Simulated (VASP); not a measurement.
Output of a VASP run:

### OSZICAR
```
       N       E                     dE             d eps       ncg     rms          rms(c)
DAV:   1    -0.380198577995E+02   -0.38020E+02   -0.15700E-05  1094   0.138E-02    0.773E-03
DAV:   2    -0.380198573033E+02    0.49622E-06   -0.21595E-06   780   0.657E-03    0.575E-03
DAV:   3    -0.380198571662E+02    0.13712E-06   -0.59410E-07   604   0.265E-03    0.387E-03
DAV:   4    -0.380198571554E+02    0.10794E-07   -0.17871E-07   602   0.175E-03
   1 F= -.38019857E+02 E0= -.38019857E+02  d E =-.259216E-11
```

File OUTCAR:
```
------------------------ aborting loop because EDIFF is reached ----------------------------------------
  FORCE on cell =-STRESS in cart. coord.  units (eV):
  Direction    XX          YY          ZZ          XY          YZ          ZX
  --------------------------------------------------------------------------------------
  Total       -1.3855948     -1.2039664     -1.4555240      0.0000000      0.0000000      0.0000000
  in kB       -2.1014536     -1.8259880     -2.2075113      0.0000000      0.0000000      0.0000000
  external PRESSURE =      -2.0449843 kB  Pullay stress =       0.0000000 kB
  volume of cell :     1056.40
      direct lattice vectors                 reciprocal lattice vectors
     6.625759098  0.000000000  0.000000000     0.150926103  0.000000000  0.000000000
     0.000000000  4.685119109  0.000000000     0.000000000  0.213441745  0.000000000
     0.000000000  0.000000000 34.030689739     0.000000000  0.000000000  0.029385240
 POSITION                                       TOTAL-FORCE (eV/Angst)
 -----------------------------------------------------------------------------------
      6.20415      0.00000     24.58907        -0.008512      0.000000     -0.018160
      3.50518      2.34256     23.05694        -0.018016      0.000000     -0.003035
      0.04178      0.00000     20.58585         0.003455      0.000000     -0.018045
      3.33753      2.34256     18.20023         0.006100      0.000000      0.008920
      0.02465      0.00000     15.83046         0.006100      0.000000     -0.008920
      3.35466      2.34256     13.44484         0.003455      0.000000      0.018045
      0.19230      0.00000     10.97375        -0.018016      0.000000      0.003035
      2.89127      2.34256      9.44162        -0.008512      0.000000      0.018160
      1.77278      0.00000     22.88193         0.012044      0.000000     -0.024072
      4.99169      2.34256     25.45128        -0.018439      0.000000     -0.017175
      1.66242      0.00000     18.19652         0.009388      0.000000     -0.007625
      4.98751      2.34256     20.57366         0.013982      0.000000     -0.000077
      1.67464      0.00000     13.45703         0.013982      0.000000      0.000077
      4.97530      2.34256     15.83417         0.009388      0.000000      0.007625
      1.67881      0.00000      8.57941        -0.018439      0.000000      0.017175
      5.08566      2.34256     11.14876         0.012044      0.000000      0.024072
 -----------------------------------------------------------------------------------
    total drift:                                0.003696     -0.000000     -0.000005
  FREE ENERGIE OF THE ION-ELECTRON SYSTEM (eV)
  ---------------------------------------------------
  free  energy   TOTEN  =       -38.0198571554 eV

  energy  without entropy=      -38.0198571554  energy(sigma->0) =      -38.01985716

 total charge

# of ion       s       p       d       tot
------------------------------------------
    1        0.312   0.190   9.294   9.796
    2        0.284   0.190   9.301   9.775
    3        0.282   0.191   9.303   9.776
    4        0.282   0.189   9.304   9.775
    5        0.282   0.189   9.304   9.775
    6        0.282   0.191   9.303   9.776
    7        0.284   0.190   9.301   9.775
    8        0.312   0.190   9.294   9.796
    9        1.499   2.750   0.029   4.278
   10        1.501   2.753   0.026   4.280
   11        1.499   2.750   0.027   4.277
   12        1.500   2.748   0.027   4.275
   13        1.500   2.748   0.027   4.275
   14        1.499   2.750   0.027   4.277
   15        1.501   2.753   0.026   4.280
   16        1.499   2.750   0.029   4.278
--------------------------------------------------
tot         14.317  23.524  74.622 112.463
```
(Selected blocks of OUTCAR.)

File POSCAR:
```
AgI(110) slab
1
    6.6257590976     0.0000000000     0.0000000000
    0.0000000000     4.6851191092     0.0000000000
    0.0000000000     0.0000000000    34.0306897390
Ag I
8 8
Direct
  0.9363684869   0.0000000000   0.7225557001
  0.5290225281   0.5000000000   0.6775336558
  0.0063057533   0.0000000000   0.6049202586
  0.5037203022   0.5000000000   0.5348181538
  0.0037203022   0.0000000000   0.4651818462
  0.5063057533   0.5000000000   0.3950797414
  0.0290225281   0.0000000000   0.3224663442
  0.4363684869   0.5000000000   0.2774442999
  0.2675587638   0.0000000000   0.6723910401
  0.7533758908   0.5000000000   0.7478921000
  0.2509020995   0.0000000000   0.5347089905
  0.7527461754   0.5000000000   0.6045618514
  0.2527461754   0.0000000000   0.3954381486
  0.7509020995   0.5000000000   0.4652910095
  0.2533758908   0.0000000000   0.2521079000
  0.7675587638   0.5000000000   0.3276089599
```

Task: Reconstruct the remaining input files.

Result: One answer among several that fit: the input of the run itself, PBE GGA, plane waves, VASP's PBE PAW potentials (set 64).

### INCAR
```
ENCUT = 400   ! plane-wave cut-off (eV)
NELM = 100   ! most electronic steps
LASPH = T   ! aspherical one-centre terms
LDIPOL = T
LVHAR = T
ALGO = Normal   ! blocked Davidson
LMAXMIX = 4   ! l cut-off of mixed one-centre charges
NELMIN = 4
EDIFF = 1E-6
GGA = PE   ! PBE
LORBIT = 11
SIGMA = 0.05
IDIPOL = 3
LCHARG = F
ISMEAR = 0   ! Gaussian
LWAVE = F
DIPOL = 0.5 0.5 0.5
LREAL = F   ! projection in real space or not
SYSTEM = AgI(110) slab
PREC = Normal
```

**KPOINTS**
```
Automatic mesh
0
Gamma
3 4 1
0 0 0
```

POTCAR, in this order: Ag I (PBE.64 set). Program: vasp_std. Read from the step before: WAVECAR.

The cell is a thin slab with vacuum, built from AgI (zinc blende, whereas wurtzite is the usual form): (110) face.
